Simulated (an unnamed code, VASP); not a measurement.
# Cross-check of SiTe2 between VASP and the unnamed code

Aim: how closely do two programs agree when they are given the same cell, functional and k mesh? The cell is taken from a series of runs on this material, whose earlier steps may have relaxed, scaled, displaced or heated it; both programs get it as it stands.

Method: plane waves, with VASP 6.6.1 beside it; PBE, in the unnamed code.

## 1. The structure

The cell holds 3 atoms: 1 Si and 2 Te. Cell: a = 3.578 Å, b = 3.659 Å, c = 31.000 Å, α = 90.0°, β = 90.0°, γ = 119.3°. Vacuum lies along c.

As a file:

```xyz
3
Lattice="3.5780 0.0000 0.0000 -1.7890 3.1916 0.0000 0.0000 0.0000 31.0000" Properties=species:S:1:pos:R:3
Si    0.0000    2.1537   10.0000
Te    1.7890    1.0509   11.8899
Te    1.7890    1.0509    8.1101
```

## 2. VASP: zone-centre phonons, PBE

Second derivatives magnify differences that forces hide, and they need a tight electronic threshold.

Lines of VASP's logs that name or quote its potential files are left out.

The input, INCAR:

```
SYSTEM = SiTe2
PREC = Accurate
ENCUT = 500
EDIFF = 1E-08
NELM = 120
ISMEAR = 1
SIGMA = 0.2
LREAL = .FALSE.
ALGO = Normal
GGA = PE
NBANDS = 14
LORBIT = 11
LWAVE = .FALSE.
LCHARG = .FALSE.
ISIF = 2
IBRION = 8
LASPH = .TRUE.
GGA_COMPAT = .FALSE.
NELMDL = -8
KPAR = 2
```

The input, POSCAR:

```
SiTe2
1.0
    3.5780412400      0.0000000000      0.0000000000
   -1.7890206200      3.1916348479      0.0000000000
    0.0000000000      0.0000000000     31.0000000000
Si Te
1 2
Direct
    0.3373986982      0.6747973964      0.3225806452
    0.6646339842      0.3292679684      0.3835457587
    0.6646339842      0.3292679684      0.2616155317
```

The input, KPOINTS:

```
Automatic mesh
0
Gamma
15 15 1
0 0 0
```

The projector-augmented-wave data sets are Si and Te (PBE family, release 64).

On the command line:

```sh
> mpirun -np 2 vasp_std
```

Numbers of over 12 decimals in the logs are rounded to 6 here.

The log of the run:

```text
[banner, memory and clock lines left out]
running    2 mpi-ranks, on    1 nodes
 distrk:  each k-point on    1 cores,    2 groups
 distr:  one band on    1 cores,    1 groups

 POSCAR found type information on POSCAR SiTe
 POSCAR found :  2 types and       3 ions
 LDA part: xc-table for (Slater+PW92), standard interpolation
 POSCAR, INCAR and KPOINTS ok, starting setup
 FFT: planning ... GRIDC
 FFT: planning ... GRID_SOFT
 FFT: planning ... GRID
 WAVECAR not read
 entering main loop
       N       E                     dE             d eps       ncg     rms          rms(c)
DAV:   1     0.101689519037E+03    0.10169E+03   -0.42660E+03  1792   0.734E+02
DAV:   2    -0.982874702904E+00   -0.10267E+03   -0.95007E+02  3058   0.122E+02
DAV:   3    -0.106095483345E+02   -0.96267E+01   -0.94713E+01  2382   0.463E+01
DAV:   4    -0.108795663824E+02   -0.27002E+00   -0.26938E+00  2396   0.967E+00
DAV:   5    -0.108896076501E+02   -0.10041E-01   -0.10041E-01  2858   0.198E+00
DAV:   6    -0.108897245979E+02   -0.11695E-03   -0.11695E-03  2572   0.179E-01
DAV:   7    -0.108897295387E+02   -0.49409E-05   -0.49412E-05  2874   0.343E-02
DAV:   8    -0.108897296091E+02   -0.70353E-07   -0.69974E-07  2614   0.335E-03    0.816E+00
DAV:   9    -0.108216477552E+02    0.68082E-01   -0.81503E-02  2242   0.208E+00    0.453E+00
DAV:  10    -0.108109949049E+02    0.10653E-01   -0.44317E-02  2448   0.121E+00    0.589E-01
DAV:  11    -0.108108116650E+02    0.18324E-03   -0.37052E-03  2406   0.382E-01    0.295E-01
DAV:  12    -0.108105709391E+02    0.24073E-03   -0.50228E-04  2640   0.133E-01    0.104E-01
DAV:  13    -0.108104637705E+02    0.10717E-03   -0.12036E-04  2418   0.599E-02    0.232E-02
DAV:  14    -0.108104776553E+02   -0.13885E-04   -0.21716E-05  2412   0.237E-02    0.181E-02
[...]
DAV:  21    -0.108107475523E+02   -0.44082E-05   -0.86815E-08  2160   0.906E-04    0.212E-04
DAV:  22    -0.108107489366E+02   -0.13843E-05   -0.13117E-08  2262   0.339E-04    0.192E-04
DAV:  23    -0.108107502517E+02   -0.13151E-05   -0.17515E-08  2106   0.341E-04    0.710E-05
DAV:  24    -0.108107507534E+02   -0.50168E-06   -0.33777E-09  1814   0.173E-04    0.369E-05
DAV:  25    -0.108107510280E+02   -0.27461E-06   -0.15058E-09  1532   0.125E-04    0.400E-05
DAV:  26    -0.108107510596E+02   -0.31633E-07    0.45299E-10  1710   0.427E-05    0.263E-05
DAV:  27    -0.108107510833E+02   -0.23700E-07    0.50742E-10  1386   0.325E-05    0.941E-06
DAV:  28    -0.108107510852E+02   -0.19342E-08    0.62029E-10  1598   0.127E-05
   1 F= -.10810751E+02 E0= -.10812300E+02  d E =0.464706E-02
 Linear response reoptimize wavefunctions to high precision
DAV:   1    -0.108107510859E+02   -0.62789E-09    0.63240E-10  1474   0.619E-06
DAV:   2    -0.108107510859E+02    0.90949E-12    0.63602E-10  1562   0.281E-06
 Linear response DOF=           6
 Linear response progress:
  Degree of freedom:   1/  6
       N       E                     dE             d eps       ncg     rms          rms(c)
RMM:   1    -0.160839489351E-01   -0.16084E-01    0.45447E-03  7318   0.719E-01
RMM:   2    -0.145512193989E-01    0.15327E-02   -0.98192E-04  4988   0.173E-01    0.609E-02
RMM:   3    -0.145292262520E-01    0.21993E-04   -0.41388E-05  4988   0.402E-02    0.349E-02
RMM:   4    -0.145211863157E-01    0.80399E-05   -0.12989E-05  5139   0.232E-02    0.415E-03
RMM:   5    -0.145148444352E-01    0.63419E-05   -0.73980E-07  5404   0.588E-03    0.164E-03
RMM:   6    -0.145105538321E-01    0.42906E-05   -0.70378E-08  5457   0.147E-03    0.457E-04
RMM:   7    -0.145107457300E-01   -0.19190E-06   -0.62975E-09  5489   0.504E-04    0.121E-04
RMM:   8    -0.145112121997E-01   -0.46647E-06   -0.11604E-09  5545   0.162E-04    0.259E-05
RMM:   9    -0.145110895434E-01    0.12266E-06   -0.28072E-10  5637   0.567E-05    0.981E-06
RMM:  10    -0.145110599843E-01    0.29559E-07   -0.16310E-09  5762   0.162E-05    0.249E-06
RMM:  11    -0.145110625632E-01   -0.25788E-08   -0.15805E-09  5405   0.806E-06    0.626E-07
 first order change of Fermi-energy  -0.13439E-03
 force on displaced ion       1 direction 1 :  -2.215   0.002   0.000
 Linear response progress:
  Degree of freedom:   2/  6
       N       E                     dE             d eps       ncg     rms          rms(c)
RMM:   1    -0.166955255188E-01   -0.16696E-01    0.52826E-03  4159   0.737E-01
RMM:   2    -0.149627606325E-01    0.17328E-02   -0.11011E-03  2865   0.182E-01    0.661E-02
RMM:   3    -0.149499293062E-01    0.12831E-04   -0.48432E-05  2842   0.428E-02    0.379E-02
RMM:   4    -0.149529036345E-01   -0.29743E-05   -0.14130E-05  2946   0.238E-02    0.461E-03
RMM:   5    -0.149487215110E-01    0.41821E-05   -0.81777E-07  3091   0.598E-03    0.178E-03
RMM:   6    -0.149439538383E-01    0.47677E-05   -0.91108E-08  3061   0.165E-03    0.530E-04
RMM:   7    -0.149440623704E-01   -0.10853E-06   -0.11804E-08  3114   0.611E-04    0.146E-04
RMM:   8    -0.149446312913E-01   -0.56892E-06   -0.22666E-09  3133   0.202E-04    0.377E-05
RMM:   9    -0.149445380916E-01    0.93200E-07    0.22055E-10  3215   0.687E-05    0.151E-05
RMM:  10    -0.149444759285E-01    0.62163E-07    0.66843E-10  3260   0.275E-05    0.414E-06
RMM:  11    -0.149444811412E-01   -0.52127E-08    0.98688E-10  3322   0.139E-05    0.249E-06
 first order change of Fermi-energy   0.11551E+00
 force on displaced ion       1 direction 2 :  -0.000  -2.235   0.000
 Linear response progress:
  Degree of freedom:   3/  6
       N       E                     dE             d eps       ncg     rms          rms(c)
RMM:   1    -0.341720452361E-01   -0.34172E-01    0.46477E-02  4516   0.926E-01
RMM:   2    -0.316843616584E-01    0.24877E-02   -0.21863E-03  2912   0.276E-01    0.155E-01
RMM:   3    -0.317105075994E-01   -0.26146E-04   -0.15053E-04  2902   0.728E-02    0.752E-02
RMM:   4    -0.317554610649E-01   -0.44953E-04   -0.31805E-05  3156   0.291E-02    0.239E-02
RMM:   5    -0.317432697999E-01    0.12191E-04   -0.12499E-05  3062   0.138E-02    0.103E-02
RMM:   6    -0.317522818610E-01   -0.90121E-05   -0.11986E-06  3125   0.741E-03    0.442E-03
RMM:   7    -0.317500143005E-01    0.22676E-05   -0.20361E-07  3194   0.205E-03    0.553E-04
RMM:   8    -0.317516767577E-01   -0.16625E-05   -0.42503E-08  3228   0.925E-04    0.240E-04
RMM:   9    -0.317519721086E-01   -0.29535E-06   -0.10220E-09  3278   0.418E-04    0.152E-04
RMM:  10    -0.317514708022E-01    0.50131E-06   -0.27498E-08  3146   0.492E-04    0.724E-05
RMM:  11    -0.317515390101E-01   -0.68208E-07   -0.76957E-09  3376   0.278E-04    0.464E-05
RMM:  12    -0.317515246981E-01    0.14312E-07   -0.17081E-08  3307   0.246E-04    0.290E-05
RMM:  13    -0.317514623325E-01    0.62366E-07   -0.52043E-09  3504   0.136E-04    0.212E-05
RMM:  14    -0.317514529506E-01    0.93819E-08   -0.29344E-09  3459   0.138E-04    0.988E-06
 first order change of Fermi-energy  -0.45641E-04
 force on displaced ion       1 direction 3 :   0.000  -0.001  -1.788
 Linear response progress:
  Degree of freedom:   4/  6
       N       E                     dE             d eps       ncg     rms          rms(c)
RMM:   1    -0.378230952388E-01   -0.37823E-01    0.27818E-02  7424   0.965E-01
RMM:   2    -0.374698894162E-01    0.35321E-03   -0.16117E-03  5108   0.254E-01    0.440E-02
RMM:   3    -0.374894272303E-01   -0.19538E-04   -0.92692E-05  5129   0.579E-02    0.331E-02
RMM:   4    -0.374864600474E-01    0.29672E-05   -0.82990E-06  5430   0.184E-02    0.196E-02
RMM:   5    -0.374863815871E-01    0.78460E-07   -0.29498E-06  5234   0.116E-02    0.211E-03
RMM:   6    -0.374820741725E-01    0.43074E-05   -0.67806E-07  5595   0.293E-03    0.120E-03
RMM:   7    -0.374795572702E-01    0.25169E-05    0.21967E-07  5495   0.962E-04    0.607E-04
RMM:   8    -0.374772404782E-01    0.23168E-05   -0.19505E-08  5542   0.504E-04    0.144E-04
RMM:   9    -0.374776168486E-01   -0.37637E-06   -0.82391E-09  5747   0.139E-04    0.690E-05
RMM:  10    -0.374777515017E-01   -0.13465E-06   -0.11990E-08  5732   0.536E-05    0.177E-05
RMM:  11    -0.374777600899E-01   -0.85881E-08   -0.16188E-08  5751   0.188E-05    0.198E-06
 first order change of Fermi-energy  -0.94798E-04
 force on displaced ion       2 direction 1 :  -0.987  -0.003   0.008
 Linear response progress:
  Degree of freedom:   5/  6
       N       E                     dE             d eps       ncg     rms          rms(c)
RMM:   1    -0.387991094919E-01   -0.38799E-01    0.30892E-02  4254   0.983E-01
RMM:   2    -0.384607604979E-01    0.33835E-03   -0.17086E-03  2902   0.258E-01    0.468E-02
RMM:   3    -0.384850855788E-01   -0.24325E-04   -0.96367E-05  2898   0.597E-02    0.356E-02
RMM:   4    -0.384890977727E-01   -0.40122E-05   -0.91666E-06  3069   0.196E-02    0.203E-02
RMM:   5    -0.385006214150E-01   -0.11524E-04   -0.26591E-06  3040   0.117E-02    0.349E-03
RMM:   6    -0.384988728135E-01    0.17486E-05   -0.65765E-07  3084   0.345E-03    0.184E-03
RMM:   7    -0.384960911515E-01    0.27817E-05    0.12049E-09  3098   0.131E-03    0.591E-04
RMM:   8    -0.384945394960E-01    0.15517E-05    0.14745E-08  3228   0.495E-04    0.104E-04
RMM:   9    -0.384948225863E-01   -0.28309E-06    0.14494E-10  3260   0.142E-04    0.637E-05
RMM:  10    -0.384949784567E-01   -0.15587E-06    0.89270E-09  3204   0.635E-05    0.157E-05
RMM:  11    -0.384950049751E-01   -0.26518E-07    0.84710E-09  3303   0.265E-05    0.366E-06
RMM:  12    -0.384950033934E-01    0.15817E-08    0.25757E-09  3314   0.144E-05    0.191E-06
 first order change of Fermi-energy  -0.57902E-01
 force on displaced ion       2 direction 2 :  -0.000  -1.079  -0.200
 Linear response progress:
  Degree of freedom:   6/  6
       N       E                     dE             d eps       ncg     rms          rms(c)
RMM:   1    -0.828818409309E-01   -0.82882E-01    0.56316E-02  4147   0.107E+00
RMM:   2    -0.820241522488E-01    0.85769E-03   -0.26555E-03  2914   0.308E-01    0.850E-02
RMM:   3    -0.819914042346E-01    0.32748E-04   -0.19611E-04  2974   0.815E-02    0.635E-02
RMM:   4    -0.819652813666E-01    0.26123E-04   -0.47956E-05  3110   0.341E-02    0.286E-02
RMM:   5    -0.819533086259E-01    0.11973E-04   -0.16895E-05  3155   0.181E-02    0.121E-02
RMM:   6    -0.819506091094E-01    0.26995E-05   -0.33354E-06  3085   0.724E-03    0.856E-03
RMM:   7    -0.819554403266E-01   -0.48312E-05   -0.44995E-07  3156   0.343E-03    0.132E-03
RMM:   8    -0.819550716058E-01    0.36872E-06   -0.29592E-08  3167   0.996E-04    0.649E-04
RMM:   9    -0.819561608571E-01   -0.10893E-05   -0.41803E-08  3286   0.725E-04    0.331E-04
RMM:  10    -0.819567677107E-01   -0.60685E-06   -0.12159E-08  3337   0.275E-04    0.202E-04
RMM:  11    -0.819588660599E-01   -0.20983E-05   -0.81066E-08  3237   0.695E-04    0.167E-04
RMM:  12    -0.819588738852E-01   -0.78253E-08   -0.25011E-08  3385   0.136E-04    0.128E-04
 first order change of Fermi-energy   0.47568E+00
 force on displaced ion       2 direction 3 :  -0.000  -0.203  -3.833
 Linear response finished
```

From OUTCAR (step 2):

```text
ion  position               nearest neighbor table
   1  0.337  0.675  0.323-   3 2.82   2 2.82   3 2.83   3 2.83   2 2.83   2 2.83
   2  0.665  0.329  0.384-   1 2.82   1 2.83   1 2.83
   3  0.665  0.329  0.262-   1 2.82   1 2.83   1 2.83

  LATTYP: Found a base centered orthorhombic cell.
 ALAT       =     3.5780412400
 B/A-ratio  =     1.7840123318
 C/A-ratio  =     8.6639582723

 Subroutine GETGRP returns: Found  4 space group operations
 (whereof  2 operations were pure point group operations)

The static configuration has the point symmetry C_1h.
 The point group associated with its full space group is C_2v.

 Found     64 irreducible k-points:

   k-points           NKPTS =     64   k-points in BZ     NKDIM =     64   number of bands    NBANDS=     14

   dimension x,y,z NGX =    28 NGY =   28 NGZ =  240
   dimension x,y,z NGXF=    56 NGYF=   56 NGZF=  480

   ENCUT  =  500.0 eV  36.75 Ry    6.06 a.u.   6.52  6.67 56.52*2*pi/ulx,y,z

   NELECT =      16.0000    total number of electrons

 k-points in reciprocal lattice and weights: Automatic mesh
   0.00000000  0.00000000  0.00000000       0.004
   0.06666667  0.00000000  0.00000000       0.018
   0.13333333 -0.00000000  0.00000000       0.018
   0.20000000  0.00000000  0.00000000       0.018
   0.26666667 -0.00000000  0.00000000       0.018
   0.33333333  0.00000000  0.00000000       0.018
   0.40000000 -0.00000000  0.00000000       0.018
   0.46666667  0.00000000  0.00000000       0.018
   0.00000000  0.06666667  0.00000000       0.009
[...]
0.00000000  0.46666667  0.00000000       0.009
   0.06666667  0.46666667  0.00000000       0.009

 average (electrostatic) potential at core
       1 -92.2330       2 -96.7651       3 -96.7651

  Total       -0.8844605     -0.8253714      0.0211500      0.0000000      0.0000000      0.0000000
  in kB       -4.0028453     -3.7354230      0.0957194      0.0000000      0.0000000      0.0000000
  external PRESSURE =      -2.5475163 kB  Pullay stress =       0.0000000 kB

  energy-cutoff  :      500.00
  volume of cell :      354.01
      direct lattice vectors                 reciprocal lattice vectors
     3.578041240  0.000000000  0.000000000     0.279482525  0.156659525  0.000000000
    -1.789020620  3.191634848  0.000000000     0.000000000  0.313319050  0.000000000
     0.000000000  0.000000000 31.000000000     0.000000000  0.000000000  0.032258065

 POSITION                                       TOTAL-FORCE (eV/Angst)
 -----------------------------------------------------------------------------------
     -0.00000      2.15371     10.00000         0.000000     -0.001250      0.000000
      1.78902      1.05090     11.88992         0.000000      0.000625      0.006904
      1.78902      1.05090      8.11008         0.000000      0.000625     -0.006904
 -----------------------------------------------------------------------------------
    total drift:                               -0.000000     -0.000069     -0.000002

 Eigenvectors and eigenvalues of the dynamical matrix
 ----------------------------------------------------

   1 f  =    4.696604 THz    29.509631 2PiTHz  156.661833 cm-1    19.423583 meV
             X         Y         Z           dx          dy          dz
     -0.000000  2.153707 10.000000    -0.000000   -0.925379   -0.000000
      1.789021  1.050903 11.889919     0.000000    0.216842    0.157534
      1.789021  1.050903  8.110081     0.000000    0.216842   -0.157534

   2 f  =    4.624949 THz    29.059413 2PiTHz  154.271700 cm-1    19.127244 meV
             X         Y         Z           dx          dy          dz
     -0.000000  2.153707 10.000000    -0.949191    0.000000   -0.000000
      1.789021  1.050903 11.889919     0.222527   -0.000000   -0.000000
      1.789021  1.050903  8.110081     0.222527   -0.000000    0.000000

   3 f  =    4.157063 THz    26.119595 2PiTHz  138.664682 cm-1    17.192222 meV
             X         Y         Z           dx          dy          dz
     -0.000000  2.153707 10.000000    -0.000000   -0.000000    0.948960
      1.789021  1.050903 11.889919     0.000000   -0.017018   -0.222370
      1.789021  1.050903  8.110081    -0.000000    0.017018   -0.222370

   4 f  =    3.535545 THz    22.214482 2PiTHz  117.933074 cm-1    14.621831 meV
             X         Y         Z           dx          dy          dz
     -0.000000  2.153707 10.000000     0.000000    0.211451   -0.000000
      1.789021  1.050903 11.889919    -0.000000   -0.049609    0.689335
      1.789021  1.050903  8.110081     0.000000   -0.049609   -0.689335

   5 f  =    1.409587 THz     8.856698 2PiTHz   47.018771 cm-1     5.829582 meV
             X         Y         Z           dx          dy          dz
     -0.000000  2.153707 10.000000    -0.000000    0.000000   -0.023218
      1.789021  1.050903 11.889919     0.000000   -0.706901    0.004556
      1.789021  1.050903  8.110081    -0.000000    0.706901    0.004556

   6 f  =    1.290053 THz     8.105644 2PiTHz   43.031544 cm-1     5.335229 meV
             X         Y         Z           dx          dy          dz
     -0.000000  2.153707 10.000000     0.000000    0.000000   -0.000000
      1.789021  1.050903 11.889919     0.707107    0.000000    0.000000
      1.789021  1.050903  8.110081    -0.707107   -0.000000   -0.000000

   7 f/i=    0.000807 THz     0.005070 2PiTHz    0.026914 cm-1     0.003337 meV
             X         Y         Z           dx          dy          dz
     -0.000000  2.153707 10.000000     0.314700   -0.000000    0.000000
      1.789021  1.050903 11.889919     0.671179   -0.000000    0.000000
      1.789021  1.050903  8.110081     0.671179   -0.000000    0.000000

   8 f/i=    0.001444 THz     0.009073 2PiTHz    0.048166 cm-1     0.005972 meV
             X         Y         Z           dx          dy          dz
     -0.000000  2.153707 10.000000    -0.000000   -0.314584   -0.000000
      1.789021  1.050903 11.889919    -0.000000   -0.671207   -0.000056
      1.789021  1.050903  8.110081    -0.000000   -0.671207    0.000056

   9 f/i=    0.002126 THz     0.013357 2PiTHz    0.070909 cm-1     0.008792 meV
             X         Y         Z           dx          dy          dz
     -0.000000  2.153707 10.000000     0.000000    0.000000   -0.314542
      1.789021  1.050903 11.889919     0.000000    0.000839   -0.671216
      1.789021  1.050903  8.110081     0.000000   -0.000839   -0.671216

 ELASTIC MODULI CONTR FROM IONIC RELAXATION (kBar)
 Direction    XX          YY          ZZ          XY          YZ          ZX
 --------------------------------------------------------------------------------
 XX         -53.8524      1.2823    -68.1354     -0.0000     -0.0000     -0.0000
 YY           1.2823    -16.2606    -44.7783      0.0000      0.0000      0.0000
 ZZ         -68.1354    -44.7783   -218.8625     -0.0000      0.0000      0.0000
 XY          -0.0000      0.0000     -0.0000     -2.3874      0.0000     -0.0000
 YZ          -0.0000      0.0000      0.0000      0.0000     -0.3988     -0.0000
 ZX          -0.0000      0.0000      0.0000      0.0000     -0.0000    -60.6973
 --------------------------------------------------------------------------------
```

(Continued in part 2 of 2.)

[Lines on the potential files, build, host, timing and source positions are cut from VASP's logs without a mark.]

[Logs are printed without paths, hosts, clocks, repeated set-up lines and the standing remarks that a program may print on its own settings, such as how far it seeks lower states.]

[Hosts, paths, dates, database ids (printed as entryN), source tags and the programs' standing remarks are cut or masked in the printed files.]

[VASP runs that did not converge can be left out without a line of their own.]
